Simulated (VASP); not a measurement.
# Si (P4_122) in VASP: a series of runs, part 2 of 2

VASP 6.6.1. The steps go on from the part before.

### Step 3. Single point, PBE

This run uses another cell than the first one, of 19.68 Å³/atom, 1.234 times its volume.

INCAR

```
SYSTEM = Si
PREC     = Accurate       ! precision mode
ENCUT    = 520            ! plane-wave cutoff, eV
EDIFF    = 1E-6           ! SCF threshold, eV
ISMEAR   = 0              ! smearing method
SIGMA    = 0.1            ! smearing width, eV
LREAL    = .FALSE.        ! projectors in reciprocal space
LASPH    = .TRUE.         ! aspherical terms in the spheres
NELM     = 60             ! most SCF steps
ALGO     = Normal         ! electronic algorithm
ISIF     = 2              ! what is computed and relaxed
LWAVE    = .FALSE.        ! write WAVECAR
LCHARG   = .FALSE.        ! write CHGCAR
GGA      = PE             ! functional
NBANDS   = 16             ! bands
```

KPOINTS

```
regular mesh
0
G
  10 10 12
  0 0 0
```

POSCAR

```
Si
1.0
    4.5859472546      0.0000000000      0.0000000000
    0.0000000000      4.5859472546      0.0000000000
    0.0000000000      0.0000000000      3.7428451966
Si
4
Direct
    0.3436794506      0.0000000000      0.7500000000
    0.6563205494      0.0000000000      0.2500000000
    0.0000000000      0.3436794506      0.0000000000
    0.0000000000      0.6563205494      0.5000000000
```

Potentials or basis: VASP PAW PBE potentials, release 64 (Si).

Run with:

```console
$ cat potpaw_PBE.64/Si/POTCAR > POTCAR
$ mpirun -np 1 vasp_std > vasp.out
```

OUTCAR:

```text
SYSTEM = Si
   PREC = Accurate
   ENCUT = 520
   EDIFF = 1E-6
   ISMEAR = 0
   LREAL = .FALSE.
   LASPH = .TRUE.
   NELM = 60
   ISIF = 2
   GGA = PE

 ion  position               nearest neighbor table
   1  0.344  0.000  0.750-   2 2.36   2 2.36   4 2.42   3 2.42
   2  0.656  0.000  0.250-   1 2.36   1 2.36   4 2.42   3 2.42
   3  0.000  0.344  0.000-   4 2.36   4 2.36   1 2.42   2 2.42
   4  0.000  0.656  0.500-   3 2.36   3 2.36   1 2.42   2 2.42

  LATTYP: Found a simple tetragonal cell.
 ALAT       =     4.5859472546
 C/A-ratio  =     0.8161553086
[... 657 lines left out ...]
  --------------------------------------------------------------------------------------
  -------------------------------------------------------------------------------------
  Total       -0.0322487     -0.0322487     -0.0534411      0.0000000      0.0000000      0.0000000
  in kB       -0.6563903     -0.6563903     -1.0877418      0.0000000      0.0000000      0.0000000
  external PRESSURE =      -0.8001741 kB  Pullay stress =       0.0000000 kB

 VOLUME and BASIS-vectors are now :
 -----------------------------------------------------------------------------
  energy-cutoff  :      520.00
  volume of cell :       78.72
      direct lattice vectors                 reciprocal lattice vectors
     4.585947255  0.000000000  0.000000000     0.218057458  0.000000000  0.000000000
     0.000000000  4.585947255  0.000000000     0.000000000  0.218057458  0.000000000
     0.000000000  0.000000000  3.742845197     0.000000000  0.000000000  0.267176425

 POSITION                                       TOTAL-FORCE (eV/Angst)
 -----------------------------------------------------------------------------------
      1.57610      0.00000      2.80713        -0.000195     -0.000000      0.000000
      3.00985      0.00000      0.93571         0.000195     -0.000000      0.000000
      0.00000      1.57610      0.00000        -0.000000     -0.000195      0.000000
      0.00000      3.00985      1.87142         0.000000      0.000195      0.000000
 -----------------------------------------------------------------------------------
    total drift:                                0.000000     -0.000000     -0.000000

  FREE ENERGIE OF THE ION-ELECTRON SYSTEM (eV)
  ---------------------------------------------------
  free  energy   TOTEN  =       -20.5546050452 eV

  energy  without entropy=      -20.5531952482  energy(sigma->0) =      -20.55390015
```

stdout:

```text
POSCAR found type information on POSCAR Si
 POSCAR found :  1 types and       4 ions
 scaLAPACK will be used
 LDA part: xc-table for (Slater+PW92), standard interpolation
 POSCAR, INCAR and KPOINTS ok, starting setup
 FFT: planning ... GRIDC
 FFT: planning ... GRID_SOFT
 FFT: planning ... GRID
 WAVECAR not read
 entering main loop
```

It took 1.8 min on 1 thread of Intel Xeon 6975P-C, shared host; peak memory 0.26 GiB.

What came out:

```
Free energy            : -20.5546 eV
Pressure               : -0.1 GPa
Band gap on the k mesh : zero (band 8 reaches 6.55 eV, above the bottom of band 9 at 6.05 eV)
```

### Step 4. Relaxation of cell and atoms, PBE

This run uses another cell than the first one, of 19.62 Å³/atom, 1.231 times its volume.

INCAR

```
SYSTEM = Si
PREC = Accurate
ENCUT = 600
EDIFF = 1E-7
ISMEAR = 0
SIGMA = 0.1
LREAL = .FALSE.
LASPH = .TRUE.
NELM = 60
ALGO = Normal
ISIF = 3
LWAVE = .FALSE.
LCHARG = .FALSE.
GGA = PE
IBRION = 2
NSW = 100
EDIFFG = -0.01
```

KPOINTS is that of step 3.

POSCAR

```
Si
1.0
    4.5786300596      0.0000000000      0.0000000000
    0.0000000000      4.5786300596      0.0000000000
    0.0000000000      0.0000000000      3.7434813014
Si
4
Direct
    0.3430109131      0.0000000000      0.7500000000
    0.6569890869      0.0000000000      0.2500000000
    0.0000000000      0.3430109131      0.0000000000
    0.0000000000      0.6569890869      0.5000000000
```

Run with:

```console
$ cat potpaw_PBE.64/Si/POTCAR > POTCAR
$ mpirun -np 1 vasp_std > vasp.out
```

Run time: 3.7 min. Hardware: 1 thread of Intel Xeon 6975P-C, shared host; peak memory 0.29 GiB.

Results (log left out):

| Property | Result |
| --- | --- |
| Free energy | -20.5549 eV |
| Relaxed volume | 19.66 Å³/atom |
| Relaxed cell | a = 4.585 Å, b = 4.585 Å, c = 3.741 Å, α = 90.00°, β = 90.00°, γ = 90.00° |
| Space group after relaxing (to 0.05 Å) | P4_122 (No. 91) |
| Energy gained by relaxing | 0.2 meV/atom |
| Ionic steps | 3 |
| Pressure after relaxing | 0.0 GPa |
| Band gap on the k mesh | zero (band 8 reaches 6.56 eV, above the bottom of band 9 at 6.06 eV) |

The path:
```csv
step,energy change (eV),largest force (eV/Å),pressure (GPa),volume (Å³)
1,0.0000,0.0785,0.15,78.48
2,-0.0006,0.0217,-0.02,78.68
3,-0.0007,0.0002,0.02,78.64
```

Final structure:
```
Si
1.0
     4.58488    0.00000    0.00000
     0.00000    4.58488    0.00000
     0.00000    0.00000    3.74088
Si
4
Cartesian
  1.5756 0.0000 2.8057
  3.0093 4.5849 0.9352
  0.0000 1.5756 0.0000
  0.0000 3.0093 1.8704
```

Levels at points of the mesh, in eV from the Fermi level:
| k point | band 5 | band 6 | band 7 | band 8 | band 9 | band 10 | band 11 | band 12 |
| --- | --- | --- | --- | --- | --- | --- | --- | --- |
| (0.00, 0.00, 0.00) | -3.31 | -1.89 | -1.89 | -0.33 | 1.85 | 1.85 | 2.95 | 2.95 |
| (0.50, 0.00, 0.00) | -3.05 | -2.41 | -1.27 | -1.16 | 0.83 | 1.38 | 2.31 | 4.72 |
| (0.50, 0.50, 0.00) | -1.30 | -1.18 | -0.53 | -0.53 | 1.56 | 2.04 | 3.16 | 3.16 |
| (0.00, 0.00, 0.50) | -3.14 | -3.14 | -2.76 | -2.76 | -0.07 | -0.07 | 3.75 | 3.75 |
| (0.50, 0.00, 0.50) | -2.94 | -2.94 | -1.66 | -1.66 | 0.39 | 0.39 | 1.66 | 1.66 |
| (0.50, 0.50, 0.50) | -5.59 | -5.59 | -2.58 | -2.58 | 4.09 | 4.09 | 4.79 | 4.79 |

### Step 5. Overview

```tsv
task	cell	k mesh	cutoff (eV)	gap on the mesh (eV)	pressure (GPa)	relaxed volume (Å³/atom)
relaxation of cell and atoms	relaxed from a = 4.355, b = 4.355, c = 3.362 Å, 4 atoms	4 × 4 × 6	600	none	-0.1	19.68
single point	a = 4.586, b = 4.586, c = 3.743 Å, 4 atoms	10 × 10 × 12	520	none	-0.1	-
relaxation of cell and atoms	relaxed from a = 4.579, b = 4.579, c = 3.743 Å, 4 atoms	10 × 10 × 12	600	none	0.0	19.66
```

Alike in all rows: level PBE; potentials or basis VASP PAW PBE potentials, release 64 (Si); no spin polarisation; smearing gaussian 0.1 eV.

Caveats: some runs use coarse meshes; the volume moved by over 15 % at a fixed basis, so the end points are rough (some runs).

Total energies depend on the potentials used, so only differences within one code and one set of settings carry meaning.
